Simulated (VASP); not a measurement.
A convergence study with VASP on KTaO3 (cubic perovskite): a few settings are varied, all else stays as given below, so the limit is that of these other settings. The cell's lengths are 1 % over those of the tabulated start and one atom is moved, so it is off equilibrium.

```
CELL_PARAMETERS angstrom
      4.02990     0.00000     0.00000
      0.00000     4.02990     0.00000
      0.00000     0.00000     4.02990
ATOMIC_POSITIONS crystal
  K  0.00000 0.00000 0.00000
  Ta 0.50000 0.50000 0.50000
  O  0.50000 0.00000 0.50000
  O  0.00000 0.50000 0.50000
  O  0.51504 0.50000 0.00000
```

These are LDA (Ceperley-Alder, Perdew-Zunger), VASP's LDA PAW potentials (set 64) (plane waves; VASP) values and carry that method's errors. The last row used: ADDGRID = .TRUE., 600 eV cut-off, 6×6×6 Γ-centred mesh, Gaussian smearing of 0.050 eV, potentials K_sv Ta_pv O.

Unless said otherwise, spin-orbit coupling is left out, though it shifts the bands of the heavy elements here. Gaps are read on the run's mesh, which can miss a band edge.

```
setting                                         E (eV/atom)  pressure (GPa)  largest force (eV/Å)  gap on the mesh (eV)  plane waves
----------------------------------------------  -----------  --------------  --------------------  --------------------  -----------
ADDGRID = unset, ENCUT = 300, PREC = Low            -9.0808          -44.62                 0.284                 1.898          804
ADDGRID = unset, ENCUT = 300, PREC = Normal         -9.0795          -44.57                 0.277                 1.898          804
ADDGRID = .TRUE., ENCUT = 300, PREC = Normal        -9.0794          -44.58                 0.277                 1.899          804
ADDGRID = unset, ENCUT = 300, PREC = Accurate       -9.0773          -44.57                 0.275                 1.899          804
ADDGRID = .TRUE., ENCUT = 300, PREC = Accurate      -9.0773          -44.57                 0.275                 1.899          804
ADDGRID = unset, ENCUT = 400, PREC = Low            -9.0037          -14.54                 0.308                 1.961         1213
ADDGRID = unset, ENCUT = 400, PREC = Normal         -9.0022          -14.51                 0.304                 1.961         1213
ADDGRID = .TRUE., ENCUT = 400, PREC = Normal        -9.0022          -14.50                 0.305                 1.961         1213
ADDGRID = unset, ENCUT = 400, PREC = Accurate       -9.0011          -14.58                 0.305                 1.961         1213
ADDGRID = .TRUE., ENCUT = 400, PREC = Accurate      -9.0010          -14.58                 0.305                 1.961         1213
ADDGRID = unset, ENCUT = 500, PREC = Low            -8.9899          -10.31                 0.305                 1.951         1675
ADDGRID = unset, ENCUT = 500, PREC = Normal         -8.9884          -10.28                 0.302                 1.951         1675
ADDGRID = .TRUE., ENCUT = 500, PREC = Normal        -8.9884          -10.28                 0.302                 1.951         1675
ADDGRID = unset, ENCUT = 500, PREC = Accurate       -8.9884          -10.27                 0.302                 1.951         1675
ADDGRID = .TRUE., ENCUT = 500, PREC = Accurate      -8.9884          -10.28                 0.302                 1.951         1675
ADDGRID = unset, ENCUT = 600, PREC = Low            -8.9915          -10.43                 0.306                 1.952         2272
ADDGRID = unset, ENCUT = 600, PREC = Normal         -8.9900          -10.40                 0.302                 1.953         2272
ADDGRID = .TRUE., ENCUT = 600, PREC = Normal        -8.9900          -10.40                 0.302                 1.953         2272
ADDGRID = unset, ENCUT = 600, PREC = Accurate       -8.9899          -10.39                 0.302                 1.953         2272
ADDGRID = .TRUE., ENCUT = 600, PREC = Accurate      -8.9899          -10.40                 0.302                 1.953         2272
```

Left out are rungs that failed or repeat a setting and relaxations that didn't move; long series are thinned to 24 rows.

The compound is KTaO3 in the cubic perovskite structure. The cell was not relaxed at this level, it is distorted from the ideal structure.
